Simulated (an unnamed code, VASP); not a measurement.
## PdRh6 (Rh (110), 7 layers): VASP beside the unnamed code

Contents of INCAR:

```
SYSTEM = PdRh6
PREC = Accurate
ENCUT = 520
EDIFF = 1E-6
ISMEAR = -1
SIGMA = 0.1
LREAL = .FALSE.
LASPH = .TRUE.
NELM = 100
ALGO = Fast
ISIF = 2
LWAVE = .FALSE.
LCHARG = .FALSE.
LDIPOL = .TRUE.
IDIPOL = 3
DIPOL = 0.5 0.5 0.500
GGA = PE
NBANDS = 59
```

KPOINTS

```
Automatic mesh
0
G
  12 9 1
  0 0 0
```

Contents of POSCAR:

```
PdRh6
1.0
    2.7095956933      0.0000000000      0.0000000000
    0.0000000000      3.8319469780      0.0000000000
    0.0000000000      0.0000000000     24.1288000000
Rh Pd
6 1
Direct
    0.0000000000      0.0000000000      0.3363521863
    0.5000000000      0.5000000000      0.3863735048
    0.0000000000      0.0000000000      0.4447619560
    0.0000000000      0.0000000000      0.5552380436
    0.5000000000      0.5000000000      0.6136264961
    0.0000000000      0.0000000000      0.6636478136
    0.5000000000      0.5000000000      0.4999999996
```

Input for the unnamed code:

```yaml
crystal:
  lattice:
    - [2.7095956933, 0.0, 0.0]
    - [0.0, 3.831946978, 0.0]
    - [0.0, 0.0, 24.1288]
  atoms:
    - { symbol: Rh, position: [0.0, 0.0, 0.3363521863] }
    - { symbol: Rh, position: [0.5, 0.5, 0.3863735048] }
    - { symbol: Rh, position: [0.0, 0.0, 0.444761956] }
    - { symbol: Pd, position: [0.5, 0.5, 0.4999999996] }
    - { symbol: Rh, position: [0.0, 0.0, 0.5552380436] }
    - { symbol: Rh, position: [0.5, 0.5, 0.6136264961] }
    - { symbol: Rh, position: [0.0, 0.0, 0.6636478136] }
kpoints:
  mp_grid: { grid: [12, 9, 1] }
scf:
  occupations: { method: fermi_dirac, width: 0.1 }
hamiltonian:
  xc: pbe
  pseudopotentials: { kind: paw }
output:
  forces: true
  stress: true
  eigenvalues: true
efield:
  axis: 3
  amplitude: 0
  dipole_correction: true
```

Alike in both runs: task single point; functional PBE; k mesh 12 × 9 × 1; occupations fermi-dirac, width 0.1 eV; no spin polarisation.

|  | VASP | unnamed code |
| --- | --- | --- |
| version | VASP 6.6.1 | unnamed code |
| potentials or method | VASP PAW PBE potentials, release 64 (Rh_pv, Pd) | PAW with the unnamed code's default frozen-core files, scalar-relativistic |
| plane-wave cutoff (eV) | 520 | 420 |
| valence electrons in the cell | 100 | 120 |

|  | VASP | unnamed code | unnamed code less VASP |
| --- | --- | --- | --- |
| rms of the force components (eV/Å) | 0.159 | 0.159 | +0.0004 |

The functional is the same, so the differences come from potentials, cutoffs and numerics. The two sets of potentials don't hold the same shells in valence.

Run times:

- unnamed code: 12 s of wall time on 3 threads of an Intel Xeon Platinum 8375C (Ice Lake), started by `dft run input.yaml --threads 3 --pin off --max-ram 8192MiB --backend cpu --events-out ev --progress --plain --runs-dir out`.

Each time is that of a single run on a shared host, so it is rough. A time includes anything else that the run computed. The unnamed code was a development build.
